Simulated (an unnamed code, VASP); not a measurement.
**Zr3MoC in VASP and in the unnamed code**

```xyz
5
Lattice="4.9425 0.0000 0.0000 0.0000 4.9425 0.0000 0.0000 0.0000 4.9425" Properties=species:S:1:pos:R:3 pbc="T T T"
Zr    2.4713    0.0000    0.0000
Zr    0.0000    2.4713    0.0000
Zr    0.0000    0.0000    2.4713
Mo    0.0000    0.0000    0.0000
C     2.4713    2.4713    2.4713
```

The cell was built by a generator and needn't be a form met in nature.

Alike in both runs: task relaxation of cell and atoms; functional PBE; k mesh 5 × 5 × 5; occupations fermi-dirac, width 0.05 eV; no spin polarisation.

|  | VASP | unnamed code |
| --- | --- | --- |
| version | VASP 6.6.1 | unnamed code |
| potentials or method | VASP PAW PBE potentials, release 64 (Zr_sv, Mo_sv, C) | unnamed-code PAW |
| plane-wave cutoff (eV) | 600 | 420 |
| valence electrons in the cell | 54 | 54 |

```csv
,VASP,unnamed code,unnamed code less VASP
"gap on the k mesh at the Fermi level, each at its own relaxed structure (eV)",none,none,-
relaxed volume (Å³/atom),24.45,24.39,-0.061
relaxed cell length with the largest relative difference (Å),4.963,4.959,-0.0042
```

A gap of «none» marks a metal or a gap that the smearing closes.

Caveats: the plane-wave basis is chosen anew once the cell has moved, so the energies of steps on either side of that aren't comparable (unnamed code).

How long it took:

- unnamed code: 10 s of wall time on 2 threads of an Arm Neoverse V1, started by `dft run input.yaml --threads 2 --pin off --max-ram 5632MiB --backend cpu --events-out ev --progress --plain --runs-dir out`.

Each time is that of a single run on a shared host, so it is rough. The unnamed code's time covers its whole relaxation, of 4 steps. The unnamed code was a development build. These times show the scale of the cost.
